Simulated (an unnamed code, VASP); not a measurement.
## NbN (NbN strained to the junction's net) in two plane-wave programs

Aim: how closely do two programs agree when they are given the same cell, functional and k mesh? The cell is generated by rule, not measured, and may not be a known phase. The structure shown is the end of the unnamed-code relaxation below.

Method: plane waves, with VASP 6.6.1 beside it; PBE, in the unnamed code.

### 1. Starting point

It takes space group I4/mmm (No. 139, tetragonal). Conventional cell: a = 3.168 Å, b = 3.168 Å, c = 4.405 Å, α = 90.00°, β = 90.00°, γ = 90.00°. Nearest to N lie 6 Nb at 2.20 to 2.24 Å. Nb has 6 N at 2.20 to 2.24 Å nearest. Farther neighbours and most contacts between anions are not listed.

### 2. The unnamed code: relaxation, PBE

The unnamed code runs on its default PAW (the set named soft_2) files.

This run makes the geometry at which the two programs are then compared.

Contents of input.yaml:

```yaml
crystal:
  lattice:
    - [3.168, 0.0, 0.0]
    - [0.0, 3.168, 0.0]
    - [0.0, 0.0, 4.3778400041]
  atoms:
    - { symbol: "N", position: [0.0, 0.0, 0.0] }
    - { symbol: Nb, position: [0.5, 0.5, 0.0] }
    - { symbol: "N", position: [0.5, 0.5, 0.5] }
    - { symbol: Nb, position: [0.0, 0.0, 0.5] }
kpoints:
  mp_grid: { grid: [10, 10, 7] }
scf:
  occupations: { method: fermi_dirac, width: 0.1 }
  max_iter: 150
hamiltonian:
  xc: pbe
relax:
  f_tol: 0.01
  max_steps: 40
  cell: { fix: [a, b, angles] }
```

The run is started by

```console
> dft run input.yaml --threads 4 --pin off --max-ram 12288MiB --backend cpu --events-out ev --progress --plain --runs-dir out
```

Numbers of over 12 decimals in the logs are rounded to 6 here.

Log:

```text
Engine: dft, aarch64-unknown-linux-gnu
Pseudopotentials: kind: paw
Pseudopotential: N, paw, valence charge 5, recommended cutoff 420 eV (normal), N.paw
Pseudopotential: Nb, paw, valence charge 13, recommended cutoff 420 eV (normal), Nb.paw
Functional definition: PBE
  parameter kappa = 0.804
  parameter beta = 0.066725
  exchange = pbe_x(kappa = kappa, mu = beta*pi^2/3)
  correlation = pbe_c(beta = beta)
Crystal: 4 atoms, lattice volume = 43.937 Å³
Basis set: ecut = 420 eV, 855 PW (Γ), exchange–correlation on 48×48×60 points (8 copies of the dense FFT grid, shifted against one another)
Bands: 22, of which v1, the nominal top of the filled ones, is band 18 counted from 1 (17 counted from 0)
Symmetry: 32 space group operations
Space group: I4/mmm (ITA 139), of the structure as read, at distance tolerance 3.5e-5 Å
k-points: 84 of 700
Non-local potential: N, projectors of the file, l = 0: 2, l = 1: 2, l = 2: 1
Non-local potential: Nb, projectors of the file, l = 0: 3, l = 1: 2, l = 2: 2, l = 3: 1
PAW form: soft (Blöchl's): semilocal exchange-correlation on the pseudo side does not see the compensation charge
PAW one-centre angular grid: N, 110 points (default); XC on 64 Gauss nodes
PAW one-centre angular grid: Nb, 590 points (default); XC on 64 Gauss nodes
Initial density: superposition of atomic densities (neutral atoms: chi_scale 0, normalization atom), corrected by the library's trained network
Initial wavefunctions: pseudopotential atomic-orbital guess
Functional: x = pbe(κ = 0.804, μ = 0.219515), c = pbe(β = 0.066725)
SCF iter   1: F=—  HF=-9876.423744 eV  |F-HF|=—  |Δ(HF+E_count)|=         —  Δρ=2.14e-3  dr2=8.90e-4  ethr=1.77e-3  ⟨swp⟩=5.1  Hψ=17431  notcnv=0
automatic band count: the SCF goes on with 26 bands, as 22 were too few: the levels above may hold too much charge
preconditioner: auto → Kerker (q_TF=auto, 2.639 Å⁻¹)  [metal: Δε(μ)=0.005 eV  Ē_g=9.867 eV  σ=0.100 eV  W_gap=0.01  n_scr=14 (ndim 8)  ℏωp=25.1 eV  f_vac=0.000  D(μ)=1.91/eV (n_scr^D=14)]
SCF iter   2: F=—  HF=-9876.423387 eV  |F-HF|=—  |Δ(HF+E_count)|=   3.57e-4  Δρ=1.29e-3  dr2=3.71e-4  ethr=2.47e-6  ⟨swp⟩=2.0  Hψ=3379  notcnv=0
SCF iter   3: F=—  HF=-9876.423529 eV  |F-HF|=—  |Δ(HF+E_count)|=   1.42e-4  Δρ=2.19e-4  dr2=1.75e-5  ethr=1.03e-6  ⟨swp⟩=2.1  Hψ=2949  notcnv=0
SCF iter   4: F=—  HF=-9876.423755 eV  |F-HF|=—  |Δ(HF+E_count)|=   2.26e-4  Δρ=9.14e-5  dr2=3.09e-6  ethr=4.86e-8  ⟨swp⟩=2.4  Hψ=3170  notcnv=0
iter 5 did not close the SCF: its close was put off for the readings that it lacked (scf_convergence_deferred on its scf_iter line)
SCF iter   5: F=-9876.423755 eV  HF=-9876.423755 eV  |F-HF|=1.84e-8  |Δ(HF+E_count)|=   1.77e-8  Δρ=1.32e-5  dr2=3.26e-8  ethr=8.57e-9  ⟨swp⟩=2.2  Hψ=3108  notcnv=0
SCF iter   6: F=-9876.423755 eV  HF=-9876.423755 eV  |F-HF|=5.57e-10  |Δ(HF+E_count)|=   1.94e-8  Δρ=2.19e-6  dr2=1.11e-9  ethr=9.06e-11  ⟨swp⟩=2.0  Hψ=6507  notcnv=0
SCF 1 converged in 6 iterations: F = -9876.423755 eV  dr2 = 1.11e-9
  greatest PAW one-centre occupation: 0.998 electrons in one spin orbital (limit 2), on the Nb atom at site 3 (counted from 0), in its partial waves of l = 0
relax step   1: F+E_penalty+E_count = -9876.42375493 eV  Δ(F+E_penalty+E_count) = +0.000e0 eV  max|allowed force component| = 2.367e-30 eV/Å  Δτ_max = 0.0000 Å  P = -4.437 GPa  Ω = 43.937 Å³  fix = [a, b, alpha, beta, gamma]  reactions: a -8.818, b -8.818 GPa  (6 SCF iters, dr2 threshold 1.00e-7 eV, accepted)
[...]
relax step   2: F+E_penalty+E_count = -9876.42668818 eV  Δ(F+E_penalty+E_count) = -2.933e-3 eV  max|allowed force component| = 4.819e-30 eV/Å  Δτ_max = 0.0000 Å  P = -6.368 GPa  Ω = 44.207 Å³  energy of the carried Pulay correction = -7.032e-4 eV  fix = [a, b, alpha, beta, gamma]  reactions: a -9.570, b -9.570 GPa  (6 SCF iters, dr2 threshold 4.00e-7 eV, accepted)
[...]
relax step   3: F+E_penalty+E_count = -9876.42741487 eV  Δ(F+E_penalty+E_count) = -7.267e-4 eV  max|allowed force component| = 2.971e-30 eV/Å  Δτ_max = 0.0000 Å  P = -6.343 GPa  Ω = 44.207 Å³  fix = [a, b, alpha, beta, gamma]  reactions: a -9.554, b -9.554 GPa  stress off target by 7.83e-2 GPa on what of the cell is left free  SCF on the basis re-selected at this cell (its energy is not comparable with the rows above)  (6 SCF iters)
[...]
relax step   4: F+E_penalty+E_count = -9876.42740336 eV  Δ(F+E_penalty+E_count) = +1.151e-5 eV  max|allowed force component| = 4.585e-30 eV/Å  Δτ_max = 0.0000 Å  P = -6.377 GPa  Ω = 44.212 Å³  energy of the carried Pulay correction = -1.276e-5 eV  fix = [a, b, alpha, beta, gamma]  reactions: a -9.567, b -9.567 GPa  (6 SCF iters, dr2 threshold 1.53e-8 eV, accepted)
[...]
relax step   5: F+E_penalty+E_count = -9876.42740965 eV  Δ(F+E_penalty+E_count) = -6.294e-6 eV  max|allowed force component| = 2.083e-30 eV/Å  Δτ_max = 0.0000 Å  P = -6.377 GPa  Ω = 44.212 Å³  fix = [a, b, alpha, beta, gamma]  reactions: a -9.567, b -9.567 GPa  stress off target by 3.31e-3 GPa on what of the cell is left free  SCF on the basis re-selected at this cell (its energy is not comparable with the rows above)  (7 SCF iters)
basis re-selected at this cell: Δ(F+E_penalty+E_count) = -6.294e-6 eV, ΔP = +0.000 GPa vs the last step (what re-selecting the basis moved, of the pressure what is left beyond the Pulay correction that the steps carried, after the strain that the cell walked since its last selection, with what the two solves' SCF thresholds leave and, on support functions, any second-order correction that the steps lacked; it is no m [...]
SCF converged after 7 iterations
Free energy (F): -9876.427410 eV
Harris-Foulkes:  -9876.427410 eV  (|F-HF|=5.46e-12)
Internal energy: -9876.364774 eV  (E = F + TS)
E sigma→0 (E₀):  -9876.396092 eV
Entropy (-TS):   -0.062636 eV (-15.659 meV/atom)
Fermi energy:    19.635170 eV
--- Per-component energies (eV) ---
  E_band       = -50.197423
  E_kinetic    = 1051.470889
  E_local      = -1502.993819  (includes V_loc(G=0)·N_el)
  E_nonlocal   = 327.290283
  E_hartree    = 452.927203
  E_xc         = -472.786708
  E_vxc        = -580.972020  (∫ρ·V_xc dr)
  E_paw        = -6399.714647  (= ΣΔE_a)
  E_vpaw       = -250.847360  (= ΣTr[D̂ρ^β])
  E_aug_tail   = 0.000191  (compensation charges beyond the density's cutoff)
  E_ewald      = -3332.558165
  E_smearing   = -0.062636  (= −TS)
  E_closure    = 0.000000  (closes the sum)
  Σ components = -9876.427410   (vs F -9876.427410, Δ=0.00e0)
--- Forces (eV/Å), atoms counted from 1 ---
  atom   1  N      0.00000000     0.00000000    -0.00000000
  atom   2  Nb     0.00000000    -0.00000000     0.00000000
  atom   3  N     -0.00000000     0.00000000    -0.00000000
  atom   4  Nb     0.00000000    -0.00000000    -0.00000000
  max |Σ_I F_I| component: 3.80e-30 eV/Å
--- Stress (GPa, compression-positive) ---
       -9.566725       0.000000       0.000000
       -0.000000      -9.566725       0.000000
        0.000000       0.000000       0.003305
  P = ⅓ Tr σ = -6.3767 GPa (-63.767 kbar)
--- Relaxed structure (3 steps of the walk, 3 accepted, 2 SCFs on fresh bases) ---
  F+E_penalty+E_count = -9876.42740965 eV   max|allowed force component| = 2.083e-30 eV/Å   (the final SCF, on the basis selected at the relaxed cell)
  cell:  # Å, volume = 44.2119 Å³
    - [3.168, 0, 0.0]
    - [0, 3.168, 0.0]
    - [0.0, 0.0, 4.405234]
  atoms:
    - { symbol: N, position: [0, 0, 0.0] }
    - { symbol: Nb, position: [0.5, 0.5, 0.0] }
    - { symbol: N, position: [0.5, 0.5, 0.5] }
    - { symbol: Nb, position: [0, 0, 0.5] }
```

It took 6 s on 4 threads of Arm Neoverse V1, shared host; peak memory 0.39 GiB.

The column dr2 measures how far the density is from self-consistency, as an energy; F and HF (Harris–Foulkes) agree once it is small.

### 3. VASP: single point, PBE

The same cell, functional, mesh and smearing now go to VASP, with its own data sets.

Lines of VASP's logs that name or quote its potential files are left out.

Contents of INCAR:

```
PREC = Accurate ; ENCUT = 520
EDIFF = 1E-6 ; ISMEAR = -1
SIGMA = 0.1 ; LREAL = False
LASPH = True ; NELM = 80
ALGO = Normal ; ISIF = 2
LWAVE = False ; LCHARG = False
GGA = PE ; NBANDS = 26
```

Contents of POSCAR:

```
NbN
1.0
    3.1680000000      0.0000000000      0.0000000000
    0.0000000000      3.1680000000      0.0000000000
    0.0000000000      0.0000000000      4.4052339160
N Nb
2 2
Direct
    0.0000000000      0.0000000000      0.0000000000
    0.5000000000      0.5000000000      0.5000000000
    0.5000000000      0.5000000000      0.0000000000
    0.0000000000      0.0000000000      0.5000000000
```

Contents of KPOINTS:

```
Automatic mesh
0
Gamma
  10 10 7
```

Potentials, in the order of the species: N and Nb_sv (PBE family, release 64).

The run is started by

```console
> mpirun -np 1 vasp_std > vasp.out
```

Log:

```text
[banner, memory and clock lines left out]
POSCAR found type information on POSCAR N Nb
 POSCAR found :  2 types and       4 ions
 LDA part: xc-table for (Slater+PW92), standard interpolation
 POSCAR, INCAR and KPOINTS ok, starting setup
 FFT: planning ... GRIDC
 FFT: planning ... GRID_SOFT
 FFT: planning ... GRID
 WAVECAR not read
 entering main loop
N       E                     dE             d eps       ncg     rms          rms(c)
DAV:   1     0.399269858168E+03    0.39927E+03   -0.19927E+04  4368   0.147E+03
DAV:   2    -0.131601259066E+02   -0.41243E+03   -0.39875E+03  4992   0.561E+02
DAV:   3    -0.460143622544E+02   -0.32854E+02   -0.32042E+02  7760   0.125E+02
DAV:   4    -0.479439071693E+02   -0.19295E+01   -0.19205E+01  6580   0.257E+01
DAV:   5    -0.480259301553E+02   -0.82023E-01   -0.81948E-01  7434   0.498E+00    0.174E+01
DAV:   6    -0.413642291539E+02    0.66617E+01   -0.31681E+01  6530   0.381E+01    0.615E+00
DAV:   7    -0.411085222465E+02    0.25571E+00   -0.25145E+00  7488   0.116E+01    0.376E+00
DAV:   8    -0.410757109303E+02    0.32811E-01   -0.29792E-01  5810   0.387E+00    0.607E-01
DAV:   9    -0.410755028290E+02    0.20810E-03   -0.37373E-02  7828   0.128E+00    0.526E-01
DAV:  10    -0.410760281267E+02   -0.52530E-03   -0.48556E-03  6118   0.682E-01    0.161E-01
DAV:  11    -0.410758523037E+02    0.17582E-03   -0.11437E-03  6350   0.305E-01    0.543E-02
DAV:  12    -0.410758494122E+02    0.28914E-05   -0.32839E-05  6422   0.495E-02    0.853E-03
DAV:  13    -0.410758486805E+02    0.73169E-06   -0.55374E-06  5548   0.275E-02
   1 F= -.41075849E+02 E0= -.41044534E+02  d E =-.626297E-01
```

Parts of OUTCAR (step 3):

```text
 ion  position               nearest neighbor table
   1  0.000  0.000  0.000-   4 2.20   4 2.20   3 2.24   3 2.24   3 2.24   3 2.24
   2  0.500  0.500  0.500-   3 2.20   3 2.20   4 2.24   4 2.24   4 2.24   4 2.24
   3  0.500  0.500  0.000-   2 2.20   2 2.20   1 2.24   1 2.24   1 2.24   1 2.24
   4  0.000  0.000  0.500-   1 2.20   1 2.20   2 2.24   2 2.24   2 2.24   2 2.24

   2 primitive cells build up your supercell.

   2 primitive cells build up your supercell.

----------------------------------------------------------------------------------------

  volume of cell :      22.1060

  direct lattice vectors                    reciprocal lattice vectors
    -1.584000000 -1.584000000 -2.202616958     0.000000000 -0.315656566 -0.227002702
     1.584000000  1.584000000 -2.202616958     0.315656566  0.000000000 -0.227002702
     1.584000000 -1.584000000  2.202616958     0.315656566 -0.315656566  0.000000000

 Following reciprocal coordinates:
            Coordinates               Weight
  0.000000  0.000000  0.000000      1.000000
  0.100000  0.000000  0.000000      4.000000
  0.200000  0.000000  0.000000      4.000000
  0.300000  0.000000  0.000000      4.000000
  0.400000  0.000000  0.000000      4.000000
  0.500000  0.000000  0.000000      2.000000
  0.100000  0.100000  0.000000      4.000000
  0.200000  0.100000  0.000000      8.000000
  0.300000  0.100000  0.000000      8.000000
  0.400000  0.100000  0.000000      8.000000
  0.500000  0.100000  0.000000      4.000000
[...]
band No.  band energies     occupation
      1     -42.9860      2.00000
      2     -42.9578      2.00000
      3     -19.4572      2.00000
      4     -19.4199      2.00000
      5     -19.1759      2.00000
      6     -19.0805      2.00000
      7     -19.0371      2.00000
      8     -19.0081      2.00000
      9      -3.0208      2.00000
     10      -2.9023      2.00000
     11       6.5442      2.00000
     12       7.1992      2.00000
     13       7.7331      2.00000
     14       7.7842      2.00000
     15       8.5795      2.00000
     16       8.9090      2.00000
     17       9.8348      2.00000
     18      11.3480      2.00000
     19      14.7109      0.00000
     20      14.8219      0.00000
     21      15.5690      0.00000
     22      15.5888      0.00000
     23      15.9547      0.00000
     24      16.2522      0.00000
     25      16.9916      0.00000
     26      17.4519      0.00000

 k-point    18 :       0.5000    0.3000    0.0000
  band No.  band energies     occupation
      1     -42.9686      2.00000
      2     -42.9686      2.00000
      3     -19.4717      2.00000
      4     -19.4717      2.00000
      5     -19.1026      2.00000
      6     -19.1026      2.00000
      7     -19.0419      2.00000
      8     -19.0419      2.00000
      9      -2.9827      2.00000
     10      -2.9827      2.00000
     11       6.9074      2.00000
     12       6.9074      2.00000
     13       8.0859      2.00000
     14       8.0859      2.00000
     15       8.3325      2.00000
     16       8.3325      2.00000
     17      10.5382      2.00000
     18      10.5382      2.00000
     19      15.2921      0.00000
     20      15.2921      0.00000
     21      15.7101      0.00000
     22      15.7101      0.00000
     23      15.8284      0.00000
     24      15.8284      0.00000
     25      17.3851      0.00000
     26      17.3851      0.00000

 k-point    19 :       0.4000    0.4000    0.0000
  band No.  band energies     occupation
      1     -42.9707      2.00000
      2     -42.9559      2.00000
      3     -19.5052      2.00000
      4     -19.4877      2.00000
      5     -19.1323      2.00000
      6     -19.0815      2.00000
      7     -19.0592      2.00000
      8     -19.0414      2.00000
      9      -3.1662      2.00000
     10      -3.1075      2.00000
     11       7.0277      2.00000
     12       7.5321      2.00000
     13       8.0204      2.00000
     14       8.3921      2.00000
     15       8.7617      2.00000
     16       9.3111      2.00000
     17       9.3801      2.00000
     18      10.5133      2.00000
     19      14.6300      0.00000
     20      15.3791      0.00000
     21      15.7450      0.00000
     22      15.7577      0.00000
     23      15.8684      0.00000
     24      16.0106      0.00000
     25      17.0284      0.00000
     26      17.1106      0.00000

 k-point    20 :       0.5000    0.4000    0.0000
  band No.  band energies     occupation
      1     -42.9600      2.00000
      2     -42.9600      2.00000
      3     -19.5227      2.00000
      4     -19.5227      2.00000
      5     -19.0916      2.00000
      6     -19.0916      2.00000
      7     -19.0634      2.00000
      8     -19.0634      2.00000
      9      -3.2032      2.00000
     10      -3.2032      2.00000
     11       7.4131      2.00000
     12       7.4131      2.00000
     13       8.3734      2.00000
     14       8.3734      2.00000
     15       9.0751      2.00000
     16       9.0751      2.00000
     17       9.8176      2.00000
     18       9.8176      2.00000
     19      15.0633      0.00000
     20      15.0633      0.00000
     21      15.7273      0.00000
     22      15.7273      0.00000
     23      15.9815      0.00000
     24      15.9815      0.00000
     25      17.0679      0.00000
     26      17.0679      0.00000

 [... further k-points ...]

------------------------ aborting loop because EDIFF is reached ----------------------------------------

  FORCE on cell =-STRESS in cart. coord.  units (eV):
  Direction    XX          YY          ZZ          XY          YZ          ZX
  --------------------------------------------------------------------------------------
  augment    44.32770    44.32770    44.71126     0.00000    -0.00000    -0.00000
  -------------------------------------------------------------------------------------
  Total       -2.7765652     -2.7765652     -0.1400652      0.0000000     -0.0000000      0.0000000
  in kB     -100.6188023   -100.6188023     -5.0757636      0.0000000     -0.0000000      0.0000000
  external PRESSURE =     -68.7711227 kB  Pullay stress =       0.0000000 kB

 VOLUME and BASIS-vectors are now :
 -----------------------------------------------------------------------------
  energy-cutoff  :      520.00
  volume of cell :       44.21
      direct lattice vectors                 reciprocal lattice vectors
     3.168000000  0.000000000  0.000000000     0.315656566  0.000000000  0.000000000
     0.000000000  3.168000000  0.000000000     0.000000000  0.315656566  0.000000000
     0.000000000  0.000000000  4.405233916     0.000000000  0.000000000  0.227002702

 POSITION                                       TOTAL-FORCE (eV/Angst)
 -----------------------------------------------------------------------------------
      0.00000      0.00000      0.00000         0.000000      0.000000     -0.000000
      1.58400      1.58400      2.20262        -0.000000     -0.000000      0.000000
      1.58400      1.58400      0.00000         0.000000      0.000000      0.000000
      0.00000      0.00000      2.20262         0.000000      0.000000     -0.000000
 -----------------------------------------------------------------------------------
    total drift:                                0.000000     -0.000000     -0.000000

  FREE ENERGIE OF THE ION-ELECTRON SYSTEM (eV)
  ---------------------------------------------------
  free  energy   TOTEN  =       -41.0758486805 eV

  energy  without entropy=      -41.0132189571  energy(sigma->0) =      -41.04453382

[... 4 further parts left out ...]
```

The run ends at a pressure of -6.88 GPa.

### 4. Comparison

Known differences besides the potentials themselves: the cutoff is 420 eV in the unnamed code and 520 eV in VASP; the unnamed code's pressure holds a Pulay correction, VASP's none. Total energies have different zeros and are not compared.

The two programs side by side:

```
      quantity  unnamed  VASP  difference
pressure (GPa)   -6.38  -6.88       +0.50
```

### 5. What came out

- difference in pressure (single point, PBE): 0.50 GPa

What this shows: The difference in pressure is 0.50 GPa (single point, PBE), within the 1 GPa picked in this series as the mark of a large difference. 1 further pair of this series is not shown here. Such differences can come from data sets, numerical settings and the points named under the comparisons, not from the functional's error against experiment.

[Lines on the potential files, build, host, timing and source positions are cut from VASP's logs without a mark.]

[Logs are printed without paths, hosts, clocks, repeated set-up lines and the standing remarks that a program may print on its own settings, such as how far it seeks lower states.]

[Hosts, paths, dates, database ids (printed as entryN), source tags and the programs' standing remarks are cut or masked in the printed files.]

[VASP runs that did not converge can be left out without a line of their own.]
